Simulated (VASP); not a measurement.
Calculation: modified Becke-Johnson potential (mBJ), VASP's LDA PAW potentials (set 64) (plane waves; VASP).

A VASP calculation is set up with these files.

### INCAR
```
SYSTEM = Si
PREC = Accurate
ENCUT = 400
EDIFF = 1E-6
NELM = 200
ALGO = Normal
LREAL = .FALSE.
LASPH = .TRUE.
ISMEAR = 0
SIGMA = 0.05
METAGGA = MBJ
LMIXTAU = .TRUE.
LWAVE = .FALSE.
LCHARG = .FALSE.
LORBIT = 11
ISIF = 0
```

### KPOINTS_OPT
```
k-points along high-symmetry lines
15
Line-mode
Reciprocal
  0.000000   0.000000   0.000000 ! GAMMA
  0.500000   0.500000   0.000000 ! S

  0.000000   0.000000   0.000000 ! GAMMA
  0.000000   0.000000   0.500000 ! Z

  0.000000   0.000000   0.000000 ! GAMMA
  0.500000   0.000000   0.000000 ! X

  0.000000   0.000000   0.000000 ! GAMMA
  0.000000   0.500000   0.000000 ! Y

  0.000000   0.000000   0.000000 ! GAMMA
  0.500000   0.000000   0.500000 ! U

  0.000000   0.000000   0.000000 ! GAMMA
  0.000000   0.500000   0.500000 ! T

  0.500000   0.500000   0.000000 ! S
  0.500000   0.500000   0.500000 ! R

  0.000000   0.000000   0.500000 ! Z
  0.500000   0.500000   0.500000 ! R
```

KPOINTS:
```
Automatic
0
G
4 6 6
```

POSCAR:
```
Si
1
    5.3230123178     0.0000000000     0.0000000000
    0.0000000000     3.8285099448     0.0000000000
    0.0000000000     0.0000000000     3.8405306158
Si
4
Direct
  0.0002082025   0.0000000000   0.0000000000
  0.2497917975   0.0000000000   0.5000000000
  0.5002082025   0.5000000000   0.5000000000
  0.7497917975   0.5000000000   0.0000000000
```

POTCAR, in this order: Si (LDA.64 set). Program: vasp_std. Read from the step before: WAVECAR.

Output of the run:

OUTCAR:
```
 ion  position               nearest neighbor table
   1  0.000  0.000  0.000-   4 2.33   4 2.33   2 2.34   2 2.34
   2  0.250  0.000  0.500-   3 2.33   3 2.33   1 2.34   1 2.34
   3  0.500  0.500  0.500-   2 2.33   2 2.33   4 2.34   4 2.34
   4  0.750  0.500  0.000-   1 2.33   1 2.33   3 2.34   3 2.34
  LATTYP: Found a simple orthorhombic cell.
 ALAT       =     3.8285099448
 B/A-ratio  =     1.0031397779
 C/A-ratio  =     1.3903613663
 Subroutine PRICEL returns following result:
  LATTYP: Found a body centered orthorhombic cell.
 ALAT       =     3.8285099448
 B/A-ratio  =     1.0031397779
 C/A-ratio  =     1.3903613663
 Subroutine GETGRP returns: Found  8 space group operations
The static configuration has the point symmetry C_2v.
 The point group associated with its full space group is D_2h.
The dynamic configuration has the point symmetry C_2v.
 Subroutine INISYM returns: Found  8 space group operations
 Subroutine IBZKPT returns following result:
 Found     48 irreducible k-points:

 Following reciprocal coordinates:
            Coordinates               Weight
  0.000000  0.000000  0.000000      1.000000
...
```

OSZICAR:
```
       N       E                     dE             d eps       ncg     rms          rms(c)
DAV:   1    -0.295429676992E+02   -0.29543E+02   -0.38889E+00  1152   0.203E+01    0.364E+00
DAV:   2    -0.294176970997E+02    0.12527E+00   -0.56776E-01  1168   0.640E+00    0.239E+00
DAV:   3    -0.289481737745E+02    0.46952E+00   -0.36075E-02  1392   0.156E+00    0.119E+00
DAV:   4    -0.284267404522E+02    0.52143E+00   -0.76363E-02  1160   0.195E+00    0.228E-01
DAV:   5    -0.284104728279E+02    0.16268E-01   -0.19790E-02  1152   0.103E+00    0.286E-01
DAV:   6    -0.282800620502E+02    0.13041E+00   -0.12137E-02  1176   0.799E-01    0.146E-01
DAV:   7    -0.283158350255E+02   -0.35773E-01   -0.20867E-02  1156   0.103E+00    0.132E-01
DAV:   8    -0.282530548907E+02    0.62780E-01   -0.16047E-03  1216   0.314E-01    0.246E-02
DAV:   9    -0.282611453231E+02   -0.80904E-02   -0.43140E-04  1292   0.169E-01    0.159E-02
DAV:  10    -0.282532423908E+02    0.79029E-02   -0.36508E-05  1276   0.426E-02    0.907E-03
DAV:  11    -0.282568227511E+02   -0.35804E-02   -0.31525E-05  1224   0.397E-02    0.347E-03
DAV:  12    -0.282553490136E+02    0.14737E-02   -0.22453E-06   976   0.147E-02    0.179E-03
DAV:  13    -0.282559460719E+02   -0.59706E-03   -0.45910E-07   672   0.584E-03    0.732E-04
DAV:  14    -0.282557737218E+02    0.17235E-03   -0.22075E-07   648   0.438E-03    0.840E-04
DAV:  15    -0.282557592022E+02    0.14520E-04   -0.68026E-08   636   0.245E-03    0.860E-04
DAV:  16    -0.282559682023E+02   -0.20900E-03   -0.15158E-08   628   0.116E-03    0.358E-04
DAV:  17    -0.282560724537E+02   -0.10425E-03   -0.12653E-08   592   0.104E-03    0.277E-04
DAV:  18    -0.282561725123E+02   -0.10006E-03   -0.18615E-09   600   0.391E-04    0.788E-05
DAV:  19    -0.282562022662E+02   -0.29754E-04   -0.10017E-09   600   0.282E-04    0.417E-05
DAV:  20    -0.282562556185E+02   -0.53352E-04   -0.44394E-10   600   0.222E-04    0.659E-05
DAV:  21    -0.282562337125E+02    0.21906E-04   -0.19011E-10   600   0.118E-04    0.130E-05
DAV:  22    -0.282562360755E+02   -0.23631E-05   -0.42777E-11   596   0.483E-05    0.162E-05
DAV:  23    -0.282562261669E+02    0.99087E-05   -0.40495E-12   588   0.244E-05    0.681E-06
DAV:  24    -0.282562253082E+02    0.85861E-06   -0.54315E-12   588   0.227E-05
   1 F= -.28256225E+02 E0= -.28256225E+02  d E =-.167976E-10
       N       E                     dE             ncg
       N       E                     dE             ncg
       N       E                     dE             ncg
```

**OUTCAR**
```
------------------------ aborting loop because EDIFF is reached ----------------------------------------
  volume of cell :       78.27
      direct lattice vectors                 reciprocal lattice vectors
     5.323012318  0.000000000  0.000000000     0.187863552  0.000000000  0.000000000
     0.000000000  3.828509945  0.000000000     0.000000000  0.261198224  0.000000000
     0.000000000  0.000000000  3.840530616     0.000000000  0.000000000  0.260380687
 POSITION                                       TOTAL-FORCE (eV/Angst)
 -----------------------------------------------------------------------------------
      0.00111      0.00000      0.00000        -0.035760     -0.000000     -0.000000
      1.32964      0.00000      1.92027         0.035760     -0.000000      0.000000
      2.66261      1.91425      1.92027        -0.035760      0.000000     -0.000000
      3.99115      1.91425      0.00000         0.035760      0.000000      0.000000
 -----------------------------------------------------------------------------------
    total drift:                                0.000000     -0.000000      0.000000
  FREE ENERGIE OF THE ION-ELECTRON SYSTEM (eV)
  ---------------------------------------------------
  free  energy   TOTEN  =       -28.2562253082 eV

  energy  without entropy=      -28.2562253082  energy(sigma->0) =      -28.25622531

     CMBJ =    1.0000

     CMBJA=   -0.0120

     CMBJB=    1.0230

     CMBJE=    0.5000

    CMBJ =    1.1332

 total charge

# of ion       s       p       d       tot
------------------------------------------
    1        0.675   0.948   0.000   1.623
    2        0.675   0.948   0.000   1.623
    3        0.675   0.948   0.000   1.623
    4        0.675   0.948   0.000   1.623
--------------------------------------------------
tot          2.700   3.793   0.000   6.493
```
(Selected blocks of OUTCAR.)

### OUTCAR
```
 val. band max:        5.7899028026   @ k =   0.0000   0.0000   0.0000

 cond. band min:       6.8424874120   @ k =   0.2500   0.0000   0.0000


 Fermi energy:         5.9915948484

 k-point     1 :       0.0000    0.0000    0.0000
  band No.  band energies     occupation
      1      -6.2248      2.00000
      2      -1.9566      2.00000
      3      -1.9426      2.00000
      4       2.7999      2.00000
      5       2.8410      2.00000
      6       5.6302      2.00000
      7       5.6593      2.00000
      8       5.7899      2.00000
      9       6.9454      0.00000
     10       6.9913      0.00000
     11       8.8704      0.00000
     12       8.9194      0.00000

 k-point     2 :       0.2500    0.0000    0.0000
  band No.  band energies     occupation
      1      -5.9422      2.00000
      2      -3.7502      2.00000
      3       0.1690      2.00000
      4       3.0553      2.00000
      5       3.0955      2.00000
      6       4.5772      2.00000
      7       4.8819      2.00000
      8       4.9159      2.00000
      9       6.8425      0.00000
     10       7.8767      0.00000
     11       8.2873      0.00000
     12      10.0219      0.00000

 k-point     3 :       0.5000    0.0000    0.0000
  band No.  band energies     occupation
      1      -5.1054      2.00000
      2      -5.1054      2.00000
      3       2.4237      2.00000
      4       2.4237      2.00000
      5       3.7943      2.00000
      6       3.7943      2.00000
      7       3.8325      2.00000
      8       3.8325      2.00000
      9       7.3666      0.00000
     10       7.3666      0.00000
     11       9.5938      0.00000
     12       9.5938      0.00000

 k-point     4 :       0.0000    0.1667    0.0000
  band No.  band energies     occupation
      1      -5.9813      2.00000
      2      -2.1133      2.00000
      3      -1.6925      2.00000
      4       1.9712      2.00000
      5       2.9922      2.00000
      6       4.2307      2.00000
...
```

mBJ is a potential without an energy functional, so only the levels count. The band edges printed above are those of the 4×6×6 mesh; along the KPOINTS_OPT lines the conduction band minimum is lower, 6.8051 eV at k = (0.1786, 0, 0), and the gap is 1.015 eV.

The compound is Si in the diamond structure. This cell stands for a strained (110) film: it is periodic, with no surfaces, and compressed in the plane along its first lattice vector.
